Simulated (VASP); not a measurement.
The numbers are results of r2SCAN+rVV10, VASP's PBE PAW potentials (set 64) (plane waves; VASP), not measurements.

VASP input:

File KPOINTS_OPT:
```
k-points along high-symmetry lines
6
Line-mode
Reciprocal
  0.000000   0.000000   0.000000 ! GAMMA
  0.000000   0.500000   0.000000 ! X

  0.000000   0.500000   0.000000 ! X
  0.500000   0.500000   0.000000 ! M

  0.500000   0.500000   0.000000 ! M
  0.000000   0.000000   0.000000 ! GAMMA

  0.000000   0.000000   0.000000 ! GAMMA
  0.000000   0.000000   0.500000 ! Z

  0.000000   0.000000   0.500000 ! Z
  0.000000   0.500000   0.500000 ! R

  0.000000   0.500000   0.500000 ! R
  0.500000   0.500000   0.500000 ! A

  0.500000   0.500000   0.500000 ! A
  0.000000   0.000000   0.500000 ! Z

  0.000000   0.500000   0.000000 ! X
  0.000000   0.500000   0.500000 ! R

  0.500000   0.500000   0.000000 ! M
  0.500000   0.500000   0.500000 ! A
```

File KPOINTS:
```
Automatic mesh
0
Gamma
5 5 7
0 0 0
```

### INCAR
```
SYSTEM = PbO2
PREC = Accurate
ENCUT = 520
EDIFF = 1E-7
NELM = 100
ALGO = Normal
LREAL = .FALSE.
LASPH = .TRUE.
ISMEAR = -5
METAGGA = R2SCAN
LUSE_VDW = .TRUE.
BPARAM = 11.95
CPARAM = 0.0093
LMIXTAU = .TRUE.
LMAXMIX = 4
LWAVE = .FALSE.
LCHARG = .FALSE.
LORBIT = 11
NEDOS = 601
ISIF = 2
LEFG = .TRUE.
```

POSCAR:
```
PbO2
4.968670
  1.0000000019   0.0000000000   0.0000000000
  0.0000000000   1.0000000019   0.0000000000
  0.0000000000   0.0000000000   0.6875554266
Pb O
2 4
direct
  1.0000000000   0.0000000000   0.0000000000
  0.5000000000   0.5000000000   0.5000000000
  0.3068587396   0.3068587396   0.0000000000
  0.8068587396   0.1931412604   0.5000000000
  0.1931412604   0.8068587396   0.5000000000
  0.6931412604   0.6931412604   0.0000000000
```

POTCAR, in this order: Pb_d O (PBE.64 set). Program: vasp_std.

The path is coarsely sampled, so an indirect gap can come out somewhat too large. Unless said otherwise, spin-orbit coupling is left out, though it shifts the bands of the heavy elements here.

Q: Estimate the energy per atom (σ→0), band gap (over mesh and band path).

A: 
```json
{
 "energy per atom (σ→0)": "-23.476 eV/atom",
 "band gap (over mesh and band path)": "0.03 eV"
}
```

**OSZICAR**
```
...
DAV:  21    -0.140856518309E+03   -0.73596E-06   -0.63011E-07  1804   0.812E-03    0.185E-03
DAV:  22    -0.140856518142E+03    0.16689E-06   -0.55070E-08  1115   0.195E-03    0.139E-03
DAV:  23    -0.140856518249E+03   -0.10724E-06   -0.40249E-08  1010   0.219E-03    0.136E-03
DAV:  24    -0.140856518277E+03   -0.28034E-07   -0.73943E-08   989   0.279E-03
   1 F= -.14085652E+03 E0= -.14085652E+03  d E =0.000000E+00
       N       E                     dE             ncg
       N       E                     dE             ncg
       N       E                     dE             ncg
```

The compound is PbO2 in the rutile structure. It was relaxed first. The gap of 0.03 eV is only that between the sampled k-points: it is no larger than the error of so coarse a path, and on a finer one it may close, leaving a semimetal at this level.
